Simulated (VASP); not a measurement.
ZnCu₂SnSe₄ (space group I-42m): the measured cell of entry 1531983 of the Crystallography Open Database is

```cif
data_Cu4Se8Sn2Zn2
_chemical_formula_sum 'Sn2 Se8 Cu4 Zn2'
_space_group_name_H-M_alt 'I-42m'
_space_group_IT_number 121
_space_group_name_Hall 'I -4 2'
_cell_length_a 5.68820
_cell_length_b 5.68820
_cell_length_c 11.33780
_cell_angle_alpha 90.000
_cell_angle_beta 90.000
_cell_angle_gamma 90.000
loop_
_atom_site_label
_atom_site_type_symbol
_atom_site_symmetry_multiplicity
_atom_site_Wyckoff_symbol
_atom_site_fract_x
_atom_site_fract_y
_atom_site_fract_z
_atom_site_occupancy
Sn1 Sn 2 b 0.00000 0.00000 0.50000 1
Se1 Se 8 i 0.25870 0.25870 0.37140 1
Cu1 Cu 4 d 0.00000 0.50000 0.25000 1
Zn1 Zn 2 a 0.00000 0.00000 0.00000 1
```
(The calculation used a cell of 8 atoms; values per cell refer to that cell.)

Level of theory: PBE GGA with D3 dispersion (Becke-Johnson damping), VASP's PBE PAW potentials (set 64) (plane waves; VASP). Run with 400 eV cut-off, 9×9×9 Γ-centred mesh, tetrahedra with Blöchl corrections, potentials Sn_d Se Cu Zn.

The calculation is for a static lattice at zero pressure; the measurement, whose temperature isn't given here, holds thermal and zero-point expansion. The entry's conditions were not checked, so it may have been measured under pressure.

Question: How far does the relaxed conventional cell lie from the measured one?

Answer: 
```
             measured  computed  difference
-----------  --------  --------  ----------
a (Å)           5.688     5.671      -0.3 %
c (Å)          11.338    11.406      +0.6 %
V (Å³/atom)     22.93     22.93      +0.0 %
```

The structure comes from a measured ZnCu2SnSe4 entry (I-42m) of the Crystallography Open Database, whose conditions weren't checked. It was relaxed first. Symmetry was kept, so distortions that lower it aren't found.
